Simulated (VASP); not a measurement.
Method: PBE GGA, VASP's PBE PAW potentials (set 64) (plane waves; VASP).

A VASP calculation is set up with these files.

KPOINTS:
```
Automatic mesh
0
Gamma
  11 11 8
```

### POSCAR
```
AlB2
1.0
  1.4993123574  -2.5968847193   0.0000000000
  1.4993123574   2.5968847193   0.0000000000
  0.0000000000   0.0000000000   3.3123893913
Al B
1 2
Cartesian
  1.4993123574  -2.5968847193   0.0000000000
  1.4993123574   0.8656299710   1.6561946956
  1.4993123574  -0.8656299710   1.6561946956
```

INCAR:
```
# general
SYSTEM  =  AlB2
PREC    =  Accurate
ENCUT   =  520
LREAL   =  F
LASPH   =  T

# electronic loop
EDIFF   =  1E-6
NELM    =  100
ALGO    =  Normal

# smearing
ISMEAR  =  1
SIGMA   =  0.1

# functional
GGA     =  PE

# ions
IBRION  =  2
NSW     =  60
ISIF    =  3
EDIFFG  =  -0.02

# output
LWAVE   =  F
LCHARG  =  F
```

POTCAR, in this order: Al B (PBE.64 set). Program: vasp_std.

What VASP printed:

### OSZICAR
```
       N       E                     dE             d eps       ncg     rms          rms(c)
DAV:   1     0.651343132164E+01    0.65134E+01   -0.38650E+03  1344   0.870E+02
DAV:   2    -0.185648898275E+02   -0.25078E+02   -0.24195E+02  1864   0.123E+02
DAV:   3    -0.188875062441E+02   -0.32262E+00   -0.31687E+00  1696   0.168E+01
DAV:   4    -0.188883155949E+02   -0.80935E-03   -0.80769E-03  1984   0.728E-01
DAV:   5    -0.188883167309E+02   -0.11360E-05   -0.11367E-05  1784   0.149E-02    0.556E+00
DAV:   6    -0.174834045004E+02    0.14049E+01   -0.31685E+00  1456   0.104E+01    0.257E+00
DAV:   7    -0.172877214410E+02    0.19568E+00   -0.98859E-01  1680   0.583E+00    0.902E-01
DAV:   8    -0.172855099994E+02    0.22114E-02   -0.16837E-02  1392   0.138E+00    0.186E-01
DAV:   9    -0.172852051168E+02    0.30488E-03   -0.19904E-03  1688   0.275E-01    0.678E-02
DAV:  10    -0.172852092145E+02   -0.40977E-05   -0.34029E-05  1752   0.595E-02    0.234E-02
DAV:  11    -0.172852099210E+02   -0.70658E-06   -0.27206E-06  1680   0.146E-02
   1 F= -.17285210E+02 E0= -.17284946E+02  d E =-.172852E+02
       N       E                     dE             d eps       ncg     rms          rms(c)
DAV:   1    -0.172884640036E+02   -0.32548E-02   -0.81382E-02  1856   0.259E+00    0.184E-01
DAV:   2    -0.172868864911E+02    0.15775E-02   -0.38027E-03  1568   0.434E-01    0.912E-02
DAV:   3    -0.172865705839E+02    0.31591E-03   -0.15096E-03  1656   0.238E-01    0.271E-02
DAV:   4    -0.172865602341E+02    0.10350E-04   -0.46277E-05  1424   0.591E-02    0.923E-03
DAV:   5    -0.172865593300E+02    0.90407E-06   -0.30567E-06  1664   0.123E-02
   2 F= -.17286559E+02 E0= -.17286425E+02  d E =-.134941E-02
       N       E                     dE             d eps       ncg     rms          rms(c)
DAV:   1    -0.172875708998E+02   -0.10107E-02   -0.11604E-02  1848   0.978E-01    0.702E-02
DAV:   2    -0.172873481816E+02    0.22272E-03   -0.54033E-04  1584   0.164E-01    0.353E-02
DAV:   3    -0.172873053229E+02    0.42859E-04   -0.21186E-04  1648   0.892E-02    0.105E-02
DAV:   4    -0.172873047100E+02    0.61290E-06   -0.68012E-06  1408   0.224E-02
   3 F= -.17287305E+02 E0= -.17287108E+02  d E =-.209479E-02
       N       E                     dE             d eps       ncg     rms          rms(c)
DAV:   1    -0.172874386852E+02   -0.13336E-03   -0.23625E-03  1560   0.530E-01    0.335E-02
DAV:   2    -0.172874068144E+02    0.31871E-04   -0.76748E-05  1648   0.623E-02    0.179E-02
DAV:   3    -0.172874009543E+02    0.58601E-05   -0.26358E-05  1608   0.330E-02    0.456E-03
DAV:   4    -0.172874008047E+02    0.14961E-06   -0.96831E-07   952   0.767E-03
   4 F= -.17287401E+02 E0= -.17287209E+02  d E =-.960947E-04
```

File OUTCAR:
```
------------------------ aborting loop because EDIFF is reached ----------------------------------------
  FORCE on cell =-STRESS in cart. coord.  units (eV):
  Direction    XX          YY          ZZ          XY          YZ          ZX
  --------------------------------------------------------------------------------------
  Total        0.0114279      0.0114279      0.0158330      0.0000000      0.0000000     -0.0000000
  in kB        0.7105396      0.7105393      0.9844307      0.0000000      0.0000000     -0.0000000
  external PRESSURE =       0.8018365 kB  Pullay stress =       0.0000000 kB
  volume of cell :       25.77
      direct lattice vectors                 reciprocal lattice vectors
     1.503160722 -2.603550279 -0.000000000     0.332632428 -0.192045456  0.000000000
     1.503160722  2.603550279  0.000000000     0.332632428  0.192045456 -0.000000000
     0.000000000  0.000000000  3.292217201     0.000000000 -0.000000000  0.303746666
 POSITION                                       TOTAL-FORCE (eV/Angst)
 -----------------------------------------------------------------------------------
      1.50316      2.60355      0.00000        -0.000000     -0.000000      0.000000
      1.50316      0.86785      1.64611         0.000000      0.000000      0.000000
      1.50316     -0.86785      1.64611        -0.000000     -0.000000      0.000000
 -----------------------------------------------------------------------------------
    total drift:                                0.000000     -0.000000      0.000000
  FREE ENERGIE OF THE ION-ELECTRON SYSTEM (eV)
  ---------------------------------------------------
  free  energy   TOTEN  =       -17.2874008047 eV

  energy  without entropy=      -17.2868249296  energy(sigma->0) =      -17.28720885

 reached required accuracy - stopping structural energy minimisation
```
(Selected blocks of OUTCAR.)

CONTCAR:
```
AlB2
   1.00000000000000
     1.5031607221335948   -2.6035502790094318   -0.0000000000000000
     1.5031607221335948    2.6035502790094318    0.0000000000000000
     0.0000000000000000    0.0000000000000000    3.2922172008469377
  Al              B
     1     2
Direct
     0.0000000000000000    1.0000000000000000    0.0000000000000000
     0.3333330000000032    0.6666669999999968    0.5000000000000000
     0.6666669999999968    0.3333330000000032    0.5000000000000000
```

The compound is AlB2 in the AlB2 type structure. This run relaxes it. Symmetry was kept, so distortions that lower it aren't found. The start is the result of an earlier pass. The electron count is odd and the run is not spin-polarised, which forces a metal.
